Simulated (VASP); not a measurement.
These are PBE GGA, VASP's PBE PAW potentials (set 64) (plane waves; VASP) values and carry that method's errors.

The input files of a VASP run:

**KPOINTS**
```
kpoints
0
gamma
  6 6 6
```

**POSCAR**
```
Te2Mo
29.8638940
  0.1217129956   0.0000000000   0.0000000000
 -0.0608564978   0.1054065153   0.0000000000
  0.0000000000   0.0000000000   0.5000000000
Te Mo
4 2
Cartesian
 -0.0000000609   0.0702710453   0.3139100000
  0.0608565587   0.0351354700   0.1860900000
  0.0608565587   0.0351354700   0.0639100000
 -0.0000000609   0.0702710453   0.4360900000
 -0.0000000609   0.0702710453   0.1250000000
  0.0608565587   0.0351354700   0.3750000000
```

INCAR:
```
ALGO=Normal
EDIFF=1E-6
ENCUT=240
GGA=PE
ISIF=2
ISMEAR=0
LASPH=T
LCHARG=F
LMAXMIX=4
LREAL=F
LWAVE=F
NELM=100
PREC=Accurate
SIGMA=0.01
SYSTEM=Te2Mo
```

POTCAR, in this order: Te Mo_sv (PBE.64 set). Program: vasp_std.

The resulting files:

File OSZICAR:
```
       N       E                     dE             d eps       ncg     rms          rms(c)
DAV:   1     0.246683170856E+03    0.24668E+03   -0.19271E+04  2264   0.810E+02
DAV:   2    -0.224647081525E+02   -0.26915E+03   -0.26233E+03  2270   0.247E+02
DAV:   3    -0.369040941363E+02   -0.14439E+02   -0.14316E+02  2105   0.492E+01
DAV:   4    -0.373843440848E+02   -0.48025E+00   -0.47824E+00  2363   0.837E+00
DAV:   5    -0.373959957073E+02   -0.11652E-01   -0.11645E-01  2118   0.132E+00    0.186E+01
DAV:   6    -0.367420887021E+02    0.65391E+00   -0.14162E+01  1935   0.171E+01    0.951E+00
DAV:   7    -0.363335734177E+02    0.40852E+00   -0.12516E+01  1983   0.136E+01    0.618E+00
DAV:   8    -0.359428137179E+02    0.39076E+00   -0.14867E+00  2180   0.544E+00    0.283E+00
DAV:   9    -0.359281681231E+02    0.14646E-01   -0.38411E-01  2230   0.266E+00    0.970E-01
DAV:  10    -0.359219201632E+02    0.62480E-02   -0.47074E-02  2327   0.101E+00    0.344E-01
DAV:  11    -0.359223311263E+02   -0.41096E-03   -0.16623E-03  2073   0.216E-01    0.160E-01
DAV:  12    -0.359222934712E+02    0.37655E-04   -0.10792E-04  2136   0.601E-02    0.112E-01
DAV:  13    -0.359223065200E+02   -0.13049E-04   -0.99854E-05  2099   0.478E-02    0.270E-02
DAV:  14    -0.359223090193E+02   -0.24993E-05   -0.94693E-06  2090   0.116E-02    0.204E-02
DAV:  15    -0.359223104231E+02   -0.14038E-05   -0.19411E-06  1728   0.597E-03    0.420E-03
DAV:  16    -0.359223104877E+02   -0.64568E-07   -0.30635E-07  1344   0.257E-03
   1 F= -.35922310E+02 E0= -.35922310E+02  d E =-.168957E-78
```

**OUTCAR**
```
------------------------ aborting loop because EDIFF is reached ----------------------------------------
  FORCE on cell =-STRESS in cart. coord.  units (eV):
  Direction    XX          YY          ZZ          XY          YZ          ZX
  --------------------------------------------------------------------------------------
  Total       -6.1728674     -6.1728638     -5.7837931      0.0000000      0.0000000      0.0000000
  in kB      -57.8873691    -57.8873352    -54.2387425      0.0000000      0.0000000      0.0000000
  external PRESSURE =     -56.6711489 kB  Pullay stress =       0.0000000 kB
  volume of cell :      170.85
      direct lattice vectors                 reciprocal lattice vectors
     3.634824000  0.000000000  0.000000000     0.275116484  0.158838623  0.000000000
    -1.817412000  3.147849000  0.000000000     0.000000000  0.317677246  0.000000000
     0.000000000  0.000000000 14.931947000     0.000000000  0.000000000  0.066970503
 POSITION                                       TOTAL-FORCE (eV/Angst)
 -----------------------------------------------------------------------------------
     -0.00000      2.09857      9.37457        -0.000000     -0.000000      0.518946
      1.81741      1.04928      5.55737         0.000000      0.000000     -0.518946
      1.81741      1.04928      1.90860         0.000000      0.000000      0.518946
     -0.00000      2.09857     13.02335        -0.000000     -0.000000     -0.518946
     -0.00000      2.09857      3.73299        -0.000000      0.000000      0.000000
      1.81741      1.04928     11.19896        -0.000000     -0.000000      0.000000
 -----------------------------------------------------------------------------------
    total drift:                               -0.001471      0.000849     -0.000023
  FREE ENERGIE OF THE ION-ELECTRON SYSTEM (eV)
  ---------------------------------------------------
  free  energy   TOTEN  =       -35.9223104877 eV

  energy  without entropy=      -35.9223104877  energy(sigma->0) =      -35.92231049
```
(Selected blocks of OUTCAR.)

**OUTCAR**
```
 val. band max:        6.4526559018   @ k =   0.3333   0.3333   0.0000

 cond. band min:       7.3516307122   @ k =   0.3333   0.3333   0.0000


 Fermi energy:         6.5837593279

 k-point     1 :       0.0000    0.0000    0.0000
  band No.  band energies     occupation
      1     -54.3651      2.00000
      2     -54.3650      2.00000
      3     -28.4788      2.00000
      4     -28.4752      2.00000
      5     -28.4140      2.00000
      6     -28.4140      2.00000
      7     -28.4125      2.00000
      8     -28.4124      2.00000
      9      -5.9196      2.00000
     10      -5.7754      2.00000
     11      -5.0914      2.00000
     12      -4.8647      2.00000
     13       1.3179      2.00000
     14       2.0910      2.00000
     15       4.0318      2.00000
     16       4.7910      2.00000
     17       4.7910      2.00000
     18       4.7989      2.00000
     19       4.7989      2.00000
     20       5.5051      2.00000
     21       5.5051      2.00000
     22       5.5221      2.00000
     23       5.5221      2.00000
     24       5.7923      2.00000
     25       5.8625      2.00000
     26       6.4526      2.00000
     27       9.1442      0.00000
     28       9.1443      0.00000
     29       9.2048      0.00000
     30       9.2048      0.00000
     31       9.3539      0.00000

 k-point     2 :       0.1667    0.0000    0.0000
  band No.  band energies     occupation
      1     -54.3637      2.00000
      2     -54.3636      2.00000
      3     -28.4726      2.00000
      4     -28.4712      2.00000
      5     -28.4392      2.00000
      6     -28.4385      2.00000
      7     -28.4218      2.00000
      8     -28.4214      2.00000
      9      -5.5876      2.00000
     10      -5.4478      2.00000
     11      -4.8519      2.00000
     12      -4.6435      2.00000
     13       1.6917      2.00000
     14       2.4437      2.00000
     15       3.7743      2.00000
     16       4.0198      2.00000
     17       4.0590      2.00000
...
```

At this cut-off the stress carries a Pulay error, which pulls relaxed volumes low.  Unless said otherwise, spin-orbit coupling is left out, though it shifts the bands of the heavy elements here.

The structure comes from a computed database's Te2Mo entry; how it stands against other phases isn't given here. This is the layered 2H phase (P6_3/mmc) in a stretched cell, not at equilibrium: the pressure is strongly negative and the forces pull Te towards Mo. The band edges are the extremes on the 6×6×6 mesh only, and the valence band at Γ lies within 0.1 meV of that at K, so they don't show that the gap of relaxed MoTe2 is direct. The run is one of a series of settings (ENCUT = 240, KPOINTS 6×6×6 Γ-centred mesh against the base run), some of them coarse on purpose.
